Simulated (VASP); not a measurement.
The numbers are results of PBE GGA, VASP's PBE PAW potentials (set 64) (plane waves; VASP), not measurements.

Input for VASP

File POSCAR:
```
Ga35GeN35
1
    4.8683178924    -8.4321738171     0.0000000000
    4.8683178924     8.4321738171     0.0000000000
    0.0000000000     0.0000000000    10.5562839808
Ga N Ge
35 35 1
Direct
  0.2214627976   0.1104948110   0.2484212661
  0.1106517180   0.2218974364   0.9990869898
  0.2242170933   0.1127175762   0.7486447095
  0.1081964113   0.2207733488   0.4966082096
  0.2103906108   0.4383177495   0.2518061415
  0.1107342273   0.5552054860   0.9991191732
  0.2258933237   0.4462553270   0.7498112957
  0.1080846357   0.5543732685   0.4967253021
  0.2213904320   0.7772068863   0.2484230096
  0.1115583373   0.8890019640   0.9994602614
  0.2242025078   0.7781935491   0.7487716671
  0.1122471142   0.8894780064   0.4997126444
  0.5543350548   0.1103014464   0.2498395454
  0.4444217674   0.2222203862   0.0005689448
  0.5565559192   0.1116161074   0.7503264049
  0.4448784142   0.2226446684   0.5009935953
  0.5527589653   0.4445436133   0.2505831039
  0.4420168552   0.5542246545   0.0025992478
  0.5603612930   0.4450222457   0.7525675335
  0.5529026357   0.7746985806   0.2506353635
  0.4443643009   0.8887395458   0.0005331821
  0.5603288358   0.7819950220   0.7526025929
  0.4449647839   0.8889067601   0.5011199639
  0.8856388811   0.1085633654   0.2487972667
  0.7778493932   0.2222199087   0.9994147856
  0.8914740381   0.1135100213   0.7489570137
  0.7755629496   0.2211096014   0.5000637537
  0.8855202566   0.4434860674   0.2487223167
  0.7778806062   0.5556784550   0.0005664539
  0.8913965664   0.4446018727   0.7490680633
  0.7805165592   0.5588997147   0.5021418796
  0.8885321437   0.7774240018   0.2497437773
  0.7777859797   0.8888758062   0.0005693754
  0.8919379456   0.7793437067   0.7508895900
  0.7806143351   0.8883852819   0.5021349647
  0.2232291041   0.1141210311   0.4369508545
  0.1074105636   0.2182930674   0.1867534642
  0.2221924732   0.1116377348   0.9369160590
  0.1144242943   0.2261157708   0.6840221283
  0.1073815003   0.5553056081   0.1868283083
  0.2220584212   0.4442187767   0.9373295748
  0.1143969344   0.5550154705   0.6841242303
  0.2233407709   0.7759787490   0.4369112759
  0.1108227577   0.8885832079   0.1875026058
  0.2221994723   0.7770513380   0.9369535747
  0.1138221931   0.8902606398   0.6873808845
  0.5540636295   0.1103134068   0.4379049887
  0.4440303523   0.2225882347   0.1887437559
  0.5552670913   0.1109021364   0.9382676190
  0.4466837568   0.2239945645   0.6884457846
  0.5551087581   0.4489080441   0.4412215998
  0.4357600017   0.5511016393   0.1929020110
  0.5551191972   0.4450674032   0.9402047204
  0.4526693564   0.5596792223   0.6901771109
  0.5551100997   0.7727774529   0.4413277903
  0.4439775981   0.8877800932   0.1887376451
  0.5550590656   0.7764582296   0.9402220289
  0.4466838139   0.8893772293   0.6885295133
  0.8862239425   0.1098500971   0.4373037469
  0.7763652537   0.2213771977   0.1873590900
  0.8891240680   0.1110633764   0.9369939108
  0.7785327282   0.2225967425   0.6876751076
  0.8861788660   0.4430411270   0.4372824529
  0.7744113717   0.5548927835   0.1887011514
  0.8892030059   0.4446502717   0.9370986852
  0.7813324190   0.5569934878   0.6892615901
  0.8910851969   0.7788586530   0.4378522845
  0.7745584060   0.8860178680   0.1887410115
  0.8893060514   0.7779017086   0.9385430377
  0.7812997986   0.8910660222   0.6892118483
  0.4385319975   0.5525923712   0.5049371661
```

### KPOINTS
```
Automatic mesh
0
Gamma
1 1 1
0 0 0
```

**INCAR**
```
SYSTEM = Ga35GeN35
PREC = Normal; ENCUT = 400; LREAL = Auto
LASPH = T; ISYM = 0; NELECT = 283.0
EDIFF = 1E-6; NELM = 100; NELMIN = 4
ALGO = Fast; LMAXMIX = 4
ISMEAR = 0; SIGMA = 0.05
GGA = PE
ISPIN = 2; MAGMOM = 71*0.0423; NUPDOWN = 3
LWAVE = T; LCHARG = F; LORBIT = 11
LHYPERFINE = T
```

POTCAR, in this order: Ga N Ge (PBE.64 set). Program: vasp_gam. Read from the step before: WAVECAR.

The run wrote:

File OSZICAR:
```
       N       E                     dE             d eps       ncg     rms          rms(c)
DAV:   1    -0.425245765718E+03   -0.42525E+03   -0.82766E-06   856   0.773E-03    0.258E-03
RMM:   2    -0.425245765371E+03    0.34678E-06   -0.14517E-06   436   0.279E-03    0.128E-03
RMM:   3    -0.425245765345E+03    0.26150E-07   -0.60680E-07   446   0.138E-03    0.631E-04
RMM:   4    -0.425245765350E+03   -0.50059E-08   -0.15715E-07   291   0.727E-04
   1 F= -.42524577E+03 E0= -.42523163E+03  d E =-.282632E-01  mag=     3.0000
```

**OUTCAR**
```
------------------------ aborting loop because EDIFF is reached ----------------------------------------
  FORCE on cell =-STRESS in cart. coord.  units (eV):
  Direction    XX          YY          ZZ          XY          YZ          ZX
  --------------------------------------------------------------------------------------
  Total      -12.8944498    -14.7914251    -16.6582425     -1.8899124     -1.9868395      3.5085438
  in kB      -23.8371242    -27.3439380    -30.7950009     -3.4937572     -3.6729399      6.4860150
  external PRESSURE =     -27.3253544 kB  Pullay stress =       0.0000000 kB
  volume of cell :      866.68
      direct lattice vectors                 reciprocal lattice vectors
     4.868317892 -8.432173817  0.000000000     0.102704879 -0.059296690  0.000000000
     4.868317892  8.432173817  0.000000000     0.102704879  0.059296690  0.000000000
     0.000000000  0.000000000 10.556283981     0.000000000  0.000000000  0.094730305
 POSITION                                       TOTAL-FORCE (eV/Angst)
 -----------------------------------------------------------------------------------
      1.61608     -0.93570      2.62241         0.001340      0.006385      0.001834
      1.61895      0.93804     10.54665        -0.000280     -0.001068      0.001835
      1.64031     -0.94018      7.90291         0.005633     -0.003952      0.000960
      1.60153      0.94927      5.24234        -0.003160      0.001399      0.008689
      3.15812      1.92192      2.65814         0.011699     -0.009745      0.004863
      3.24201      3.74786     10.54699        -0.002342     -0.001156      0.002294
      3.27223      1.85813      7.91522         0.013924     -0.003384     -0.007005
      3.22506      3.76318      5.24357        -0.005314      0.003042     -0.012545
      4.86149      4.68674      2.62242         0.012031      0.009566     -0.000749
      4.87105      6.55554     10.55059         0.016940      0.000918      0.014717
      4.87998      4.67135      7.90425         0.003032     -0.002947     -0.007265
      4.87672      6.55375      5.27511         0.003514      0.003312      0.003575
      3.23566     -3.74417      2.63738         0.009629     -0.000972     -0.007873
      3.24543     -1.87364      0.00601        -0.002047     -0.004676     -0.005296
      3.25287     -3.75181      7.92066         0.006762     -0.001448     -0.003346
      3.24971     -1.87391      5.28863         0.008454     -0.008235     -0.002353
      4.85519     -0.91249      2.64523        -0.002136     -0.001868      0.000581
      4.85002      0.94616      0.02744        -0.000795     -0.003754      0.006425
      4.89453     -0.97256      7.94432        -0.004766     -0.002902      0.001141
      6.46318      1.87022      2.64578         0.001216      0.007861      0.003336
      6.48997      3.74705      0.00563        -0.000564     -0.002399      0.002317
      6.53486      1.86913      7.94469         0.002067     -0.000608     -0.002117
      6.49371      3.74340      5.28996         0.008772     -0.003432     -0.006408
      4.84009     -6.55244      2.62637        -0.013370      0.008691     -0.001325
      4.86866     -4.68516     10.55011        -0.009594      0.002769      0.027608
      4.89258     -6.55993      7.90620         0.007025      0.001058     -0.004206
      4.85212     -4.67525      5.27881         0.000945      0.001570      0.007302
      6.47003     -3.72731      2.62558        -0.007943     -0.003604      0.009786
      6.49219     -1.87365      0.00598        -0.026690     -0.002536      0.003333
      6.50407     -3.76745      7.90738         0.004764     -0.008198     -0.005238
      6.52070     -1.86871      5.30075         0.000390      0.000318      0.000837
      8.11040     -0.93688      2.63637        -0.003842      0.008891     -0.001443
      8.11384      0.93673      0.00601        -0.008276     -0.000180      0.002313
      8.13633     -0.94941      7.92660         0.009105     -0.007478     -0.017890
      8.12522      0.90874      5.30068        -0.005114     -0.003441      0.001331
      1.64233     -0.92002      4.61258        -0.003170     -0.004957     -0.003248
      1.58563      0.93498      1.97142         0.000454      0.006693     -0.001403
      1.62519     -0.93222      9.89035        -0.001795     -0.005277     -0.007624
      1.65786      0.94180      7.22073         0.002433     -0.007191      0.007521
      3.22617      3.77697      1.97221        -0.001979      0.010380     -0.003820
      3.24365      1.87329      9.89472         0.000545      0.003958      0.004202
      3.25891      3.71537      7.22181         0.007070     -0.001761      0.005074
      4.86501      4.65994      4.61216        -0.010328     -0.008396      0.006602
      4.86543      6.55821      1.97933        -0.008859      0.000618     -0.007556
      4.86467      4.67861      9.89075        -0.003289      0.001182     -0.002006
      4.88819      6.54706      7.25619        -0.013745      0.004160      0.002630
      3.23440     -3.74178      4.62265         0.003213     -0.000517     -0.000326
      3.24531     -1.86724      1.99243        -0.011162      0.001008      0.004323
      3.24312     -3.74696      9.90462        -0.005091      0.002931     -0.007881
      3.26508     -1.87775      7.26743         0.002374     -0.001704      0.000418
      4.88787     -0.89550      4.65766         0.001947      0.000412      0.003347
      4.80436      0.97258      2.03633         0.002228     -0.002604     -0.009031
      4.86923     -0.92798      9.92507         0.004755      0.004474      0.000884
      4.92843      0.90233      7.28571        -0.001312      0.000283     -0.005083
      6.46458      1.83541      4.65878         0.005538      0.000873     -0.007729
      6.48342      3.74222      1.99237        -0.005991      0.004017      0.002628
      6.48225      1.86688      9.92525         0.003089      0.005047      0.001767
      6.50437      3.73287      7.26831        -0.003085     -0.002257      0.001843
      4.84921     -6.54652      4.61630         0.000845      0.001509     -0.000967
      4.85733     -4.67976      1.97782        -0.002253      0.001563     -0.010584
      4.86923     -6.56074      9.89117         0.003633     -0.007279     -0.000070
      4.87382     -4.68775      7.25929         0.006265     -0.001232      0.002741
      6.47107     -3.73661      4.61608        -0.000120     -0.002193     -0.001429
      6.47148     -1.85102      1.99198        -0.000361     -0.003116      0.000398
      6.49362     -3.74855      9.89228         0.006430      0.008488     -0.003435
      6.51540     -1.89166      7.27604        -0.002990     -0.002047     -0.000309
      8.12982     -0.94631      4.62209         0.002357     -0.002197      0.000208
      8.08421      0.93985      1.99240         0.000533      0.007119     -0.001478
      8.11650     -0.93938      9.90753         0.000649      0.017161      0.003086
      8.14161      0.92557      7.27552        -0.005893     -0.004620      0.006954
      4.82511      0.96178      5.33026        -0.003941     -0.002327     -0.000666
 -----------------------------------------------------------------------------------
    total drift:                                0.112435     -0.015336     -0.059890
  FREE ENERGIE OF THE ION-ELECTRON SYSTEM (eV)
  ---------------------------------------------------
  free  energy   TOTEN  =      -425.2457653502 eV

  energy  without entropy=     -425.2175021049  energy(sigma->0) =     -425.23163373

 total charge

# of ion       s       p       d       tot
------------------------------------------
    1        0.992   1.340   0.356   2.688
    2        0.993   1.342   0.356   2.691
    3        0.991   1.324   0.348   2.664
    4        1.020   1.189   0.277   2.485
    5        1.024   1.190   0.267   2.480
    6        0.993   1.342   0.356   2.691
    7        0.994   1.322   0.348   2.664
    8        1.020   1.189   0.277   2.485
    9        0.992   1.340   0.356   2.688
   10        0.992   1.331   0.350   2.673
   11        0.991   1.325   0.348   2.664
   12        0.996   1.314   0.342   2.651
   13        0.992   1.335   0.352   2.680
...
```
(Selected blocks of OUTCAR.)

At this cut-off the stress carries a Pulay error, which pulls relaxed volumes low. The cell is charged, with a uniform compensating background.  The supercell is sampled at Γ alone, which is coarse: total energies, pressure and levels can be off, energies of defects by several tenths of an eV.

The cell is a supercell with a defect, built from GaN (wurtzite): Ge_Ga-vac_N, charge +1. NUPDOWN holds the total moment at 3 μB. This is an excited high-spin state, not the ground state: spin-up levels are filled up to 4.49 eV, while two nearly degenerate spin-down levels at 2.56 eV are only about half filled each, through the smearing.
